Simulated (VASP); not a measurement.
# Driving VASP from ASE on Cr (Chromium)

Do ASE scripts that read Cr (Chromium) from different structure formats give one answer, and do several routes find one equilibrium volume? All runs use PBE. Left out of this account: 2 further runs (self-consistent run: it stopped with no message; self-consistent run: a reference on another mesh). The start is a cell from a database of measured crystal structures.

Program: VASP 6.6.1. Level of theory: PBE, spin-polarised from a ferromagnetic start (one magnetic atom a cell); plane waves and PAW (Cr_pv), in the first sound run; inputs show where later runs differ. Results are calculated unless marked as measured.

### 1. Starting point

Symmetry: Im-3m, No. 229, cubic system. The conventional cell has a = 2.884 Å, b = 2.884 Å, c = 2.884 Å, α = 90.00°, β = 90.00°, γ = 90.00°. Cr has 8 Cr at 2.50 Å nearest.

As a file:

```cif
data_structure
_symmetry_space_group_name_H-M 'P 1'
_symmetry_Int_Tables_number 1
_cell_length_a 2.4975
_cell_length_b 2.4975
_cell_length_c 2.4975
_cell_angle_alpha 109.471
_cell_angle_beta 109.471
_cell_angle_gamma 109.471
_cell_volume 11.99
loop_
_atom_site_label
_atom_site_type_symbol
_atom_site_fract_x
_atom_site_fract_y
_atom_site_fract_z
_atom_site_occupancy
Cr1 Cr 0.00000 0.00000 0.00000 1
```

### 2. Self-consistent run (PBE, through ASE)

A single point through ASE, with the structure read from a POSCAR.

run.py reads:

```python
import numpy as np
from ase.calculators.vasp import Vasp
from ase.io import read
from ase.dft.bandgap import bandgap

atoms = read('structure.vasp')

calc = Vasp(
    xc='pbe',
    pp='PBE',
    prec='Accurate',
    encut=400,
    ediff=1e-06,
    nelm=100,
    ismear=-1,
    sigma=0.05,
    lreal=False,
    algo='Normal',
    nbands=14,
    ispin=2,
    lasph=True,
    lmaxmix=4,
    lorbit=11,
    lwave=False,
    lcharg=False,
    kpar=2,
    isif=2,
    pp_version='64',
    setups={'Cr': '_pv'},
    kpts=(19, 19, 19),
    gamma=True,
    txt='vasp.out',
    magmom=[3.0],
)
atoms.calc = calc

print("energy (eV):", round(atoms.get_potential_energy(), 6))
print("Fermi level (eV):", round(calc.get_fermi_level(), 4))
print("forces (eV/A):")
print(np.round(atoms.get_forces(), 4))
print("stress (GPa, Voigt, tension positive):", np.round(atoms.get_stress() * 160.21766, 3))
print("magnetic moment (muB):", round(atoms.get_magnetic_moment(), 3))
gap, p1, p2 = bandgap(calc, direct=False)
print("gap on the mesh (eV):", round(gap, 4))
```

structure.vasp reads:

```
Cr
1.0
   -1.4419500000      1.4419500000      1.4419500000
    1.4419500000     -1.4419500000      1.4419500000
    1.4419500000      1.4419500000     -1.4419500000
Cr
1
Direct
    0.0000000000      0.0000000000      0.0000000000
```

Potentials, in the order of the species: Cr_pv (PBE family, release 64).

The run is started by

```
> export ASE_VASP_COMMAND="mpirun -np 2 vasp_std"
> python run.py
```

The log of the run:

```text
energy (eV): -9.500587
Fermi level (eV): 10.4276
forces (eV/A):
[[ 0. -0.  0.]]
stress (GPa, Voigt, tension positive): [10.815 10.815 10.815 -0.    -0.    -0.   ]
magnetic moment (muB): 0.0
gap on the mesh (eV): 0.0
```

Run time: 7.4 s. Hardware: 2 MPI ranks of Intel Xeon 6975P-C (Granite Rapids), shared host; peak memory 0.27 GiB; 13 s of CPU time.

The logs omit lines about the potential files and the build; timing stands in the text.

ASE turned this into the INCAR:

```
ENCUT = 400.000000
SIGMA = 0.050000
EDIFF = 1.00e-06
ALGO = Normal
GGA = PE
PREC = Accurate
ISIF = 2
ISMEAR = -1
ISPIN = 2
KPAR = 2
LMAXMIX = 4
LORBIT = 11
NBANDS = 14
NELM = 100
MAGMOM = 1*3.0000
LASPH = .TRUE.
LCHARG = .FALSE.
LWAVE = .FALSE.
LREAL = .FALSE.
```

ASE turned this into the KPOINTS:

```
KPOINTS created by Atomic Simulation Environment
0
Gamma
19 19 19
0 0 0
```

VASP's own log, vasp.out:

```text
[banner, memory and clock lines left out]
running    2 mpi-ranks, on    1 nodes
 distrk:  each k-point on    1 cores,    2 groups
 distr:  one band on    1 cores,    1 groups

 POSCAR found type information on POSCAR Cr
 POSCAR found :  1 types and       1 ions
 LDA part: xc-table for (Slater+PW92), standard interpolation
 POSCAR, INCAR and KPOINTS ok, starting setup
 FFT: planning ... GRIDC
 FFT: planning ... GRID_SOFT
 FFT: planning ... GRID
 WAVECAR not read
 entering main loop
       N       E                     dE             d eps       ncg     rms          rms(c)
DAV:   1     0.708304846771E+02    0.70830E+02   -0.56442E+03 12626   0.808E+02
DAV:   2    -0.860283806865E+01   -0.79433E+02   -0.76214E+02 12944   0.242E+02
DAV:   3    -0.974231602151E+01   -0.11395E+01   -0.11368E+01 13634   0.339E+01
DAV:   4    -0.974706908340E+01   -0.47531E-02   -0.47530E-02 13568   0.214E+00
DAV:   5    -0.974711163711E+01   -0.42554E-04   -0.42553E-04 13586   0.184E-01    0.180E+01
DAV:   6    -0.945212801726E+01    0.29498E+00   -0.29317E+00 12518   0.294E+01    0.388E+00
DAV:   7    -0.950320441907E+01   -0.51076E-01   -0.18337E-01 12674   0.340E+00    0.225E+00
DAV:   8    -0.950683756487E+01   -0.36331E-02   -0.57696E-03 12950   0.982E-01    0.956E-01
DAV:   9    -0.950295763559E+01    0.38799E-02   -0.18102E-03 12704   0.499E-01    0.269E-01
DAV:  10    -0.950328163296E+01   -0.32400E-03   -0.34013E-04 12554   0.190E-01    0.511E-02
DAV:  11    -0.950329425203E+01   -0.12619E-04   -0.17184E-05 13190   0.341E-02    0.210E-02
DAV:  12    -0.950329263668E+01    0.16154E-05   -0.11678E-06  9810   0.805E-03    0.882E-03
DAV:  13    -0.950328972285E+01    0.29138E-05   -0.46583E-07  8078   0.577E-03    0.237E-03
DAV:  14    -0.950328968649E+01    0.36356E-07   -0.71643E-08  6202   0.342E-03
   1 F= -.95032897E+01 E0= -.95005874E+01  d E =-.540455E-02  mag=    -0.0000
```

OUTCAR, selected parts (step 2):

```text
ion  position               nearest neighbor table
   1  0.000  0.000  0.000-

  LATTYP: Found a body centered cubic cell.
 ALAT       =     2.8839000000

 Subroutine GETGRP returns: Found 48 space group operations
 (whereof 48 operations were pure point group operations)

The static configuration has the point symmetry O_h .

 Found    220 irreducible k-points:

   k-points           NKPTS =    220   k-points in BZ     NKDIM =    220   number of bands    NBANDS=     14

   dimension x,y,z NGX =    16 NGY =   16 NGZ =   16
   dimension x,y,z NGXF=    32 NGYF=   32 NGZF=   32

   ENCUT  =  400.0 eV  29.40 Ry    5.42 a.u.   4.07  4.07  4.07*2*pi/ulx,y,z

   NELECT =      12.0000    total number of electrons

 k-points in reciprocal lattice and weights: KPOINTS created by Atomic Simulation Env
   0.00000000  0.00000000  0.00000000       0.000
   0.05263158  0.00000000  0.00000000       0.002
   0.10526316  0.00000000  0.00000000       0.002
   0.15789474  0.00000000  0.00000000       0.002
   0.21052632  0.00000000  0.00000000       0.002
   0.26315789  0.00000000  0.00000000       0.002
   0.31578947  0.00000000  0.00000000       0.002
   0.36842105  0.00000000  0.00000000       0.002
   0.42105263  0.00000000  0.00000000       0.002
[...]
-0.47368421 -0.47368421  0.42105263       0.001
  -0.47368421  0.47368421  0.47368421       0.001

 average (electrostatic) potential at core
       1 -66.3999

 E-fermi :  10.4276

 spin component 1
 k-point     1 :       0.0000    0.0000    0.0000
  band No.  band energies     occupation
    ...
      3     -32.3344      1.00000
      4       2.7240      1.00000
      5       9.5770      1.00000
      6       9.5770      1.00000
      7       9.5770      1.00000
      8      11.5330      0.00000
      9      11.5330      0.00000
     10      17.5395      0.00000
     11      32.4551      0.00000
     12      32.4551      0.00000
    ...

 k-point     2 :       0.0526    0.0000    0.0000
  band No.  band energies     occupation
    ...
      3     -32.3345      1.00000
      4       2.8421      1.00000
      5       9.5324      1.00000
      6       9.5704      1.00000
      7       9.6559      1.00000
      8      11.4826      0.00000
      9      11.5362      0.00000
     10      17.5398      0.00000
     11      32.1466      0.00000
     12      32.4164      0.00000
    ...

 k-point     3 :       0.1053    0.0000    0.0000
  band No.  band energies     occupation
    ...
      3     -32.3344      1.00000
      4       3.1878      1.00000
      5       9.4055      1.00000
      6       9.5383      1.00000
      7       9.8863      0.99998
      8      11.3608      0.00000
      9      11.5468      0.00000
     10      17.5398      0.00000
     11      31.2732      0.00000
     12      32.2152      0.00000
    ...

 k-point     4 :       0.1579    0.0000    0.0000
  band No.  band energies     occupation
    ...
      3     -32.3348      1.00000
      4       3.7339      1.00000
      5       9.2140      1.00000
      6       9.4571      1.00000
      7      10.2546      0.96956
      8      11.2417      0.00000
      9      11.5678      0.00000
     10      17.5397      0.00000
     11      29.9287      0.00000
     12      31.6903      0.00000
    ...

 k-point     5 :       0.2105    0.0000    0.0000
  band No.  band energies     occupation
    ...
      2     -32.4321      1.00000
      3     -32.3355      1.00000
      4       4.4251      1.00000
      5       8.9836      1.00000
      6       9.3351      1.00000
      7      10.7360      0.00209
      8      11.1958      0.00000
      9      11.6021      0.00000
     10      17.5394      0.00000
     11      28.2270      0.00000
    ...

 k-point     6 :       0.2632    0.0000    0.0000
  band No.  band energies     occupation
    ...
      2     -32.4745      1.00000
      3     -32.3353      1.00000
      4       5.1582      1.00000
      5       8.7428      1.00000
      6       9.2707      1.00000
      7      11.2376      0.00000
      8      11.2947      0.00000
      9      11.6504      0.00000
     10      17.5393      0.00000
     11      26.3187      0.00000
    ...

  Total       -0.8095155     -0.8095155     -0.8095155     -0.0000000     -0.0000000      0.0000000
  in kB     -108.1496538   -108.1496538   -108.1496538     -0.0000000     -0.0000000      0.0000000
  external PRESSURE =    -108.1496538 kB  Pullay stress =       0.0000000 kB

  energy-cutoff  :      400.00
  volume of cell :       11.99
      direct lattice vectors                 reciprocal lattice vectors
    -1.441950000  1.441950000  1.441950000     0.000000000  0.346752661  0.346752661
     1.441950000 -1.441950000  1.441950000     0.346752661  0.000000000  0.346752661
     1.441950000  1.441950000 -1.441950000     0.346752661  0.346752661  0.000000000

 POSITION                                       TOTAL-FORCE (eV/Angst)
 -----------------------------------------------------------------------------------
      0.00000      0.00000      0.00000         0.000000     -0.000000      0.000000
 -----------------------------------------------------------------------------------
    total drift:                                0.000000      0.000000     -0.000000

  FREE ENERGIE OF THE ION-ELECTRON SYSTEM (eV)
  ---------------------------------------------------
  free  energy   TOTEN  =        -9.5032896865 eV

  energy  without entropy=       -9.4978851334  energy(sigma->0) =       -9.50058741

 total charge
# of ion       s       p       d       tot
------------------------------------------
    1        0.427   6.384   4.167  10.977

 magnetization (x)
# of ion       s       p       d       tot
------------------------------------------
    1       -0.000   0.000   0.000   0.000

[... 6 further parts left out ...]
```

The moments of the start collapse, so the state is non-magnetic; other starts or orders were not tried. At this level the cell is under a tension of 10.8 GPa, so at these settings it is away from equilibrium.

Numbers from this step:

- SCF cycles: 14
- electrons: 12
- bands: 14
- irreducible k-points: 220
- symmetry operations: 48
- free energy (TOTEN): -9.503 eV
- energy at zero smearing: -9.501 eV
- Fermi energy: 10.43 eV
- pressure: -10.81 GPa
- metallic: yes

The spin moment in the PAW sphere vanishes on all atoms.

The pressure is -10.81 GPa and the largest force 0.000 eV/Å, so the cell is not at a minimum at these settings.

(Continued in part 2 of 4.)

[Lines on the potential files, build, host, timing and source positions are cut from VASP's logs without a mark.]

[Logs are printed without paths, hosts, clocks, repeated set-up lines and the standing remarks that a program may print on its own settings, such as how far it seeks lower states.]

[Hosts, paths, dates, database ids (printed as entryN), source tags and the programs' standing remarks are cut or masked in the printed files.]

[A measured line is paired with the nearest computed mode of its activity, which favours agreement.]

[In band tables of VASP the shares of atoms and orbitals are scaled to a sum of 1 inside the atoms' spheres.]
